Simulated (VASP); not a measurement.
Given:

```xyz
2
Lattice="2.8087 0.0000 0.0000 0.0000 2.8087 0.0000 0.0000 0.0000 2.8087" Properties=species:S:1:pos:R:3 pbc="T T T"
Fe     0.0000     0.0000     0.0000
Co     1.4043     1.4043     1.4043
```

Level of theory: LDA (Ceperley-Alder, Perdew-Zunger), VASP's LDA PAW potentials (set 64) (plane waves; VASP). Run with 300 eV cut-off, 15×15×15 Γ-centred mesh, Fermi-Dirac smearing of 0.10 eV, potentials Fe Co.

At this cut-off the stress carries a Pulay error, which pulls relaxed volumes low. The run has a spin-polarised start.

**Question.** Give the stress tensor in GPa (positive for a compressed cell).

**Answer.** 
```
-11.45    0.00    0.00
  0.00  -11.45    0.00
  0.00    0.00  -11.45
```
The pressure is its mean diagonal, -11.45 GPa.

The structure comes from a computed database's FeCo entry; how it stands against other phases isn't given here. The cell was not relaxed at this level.
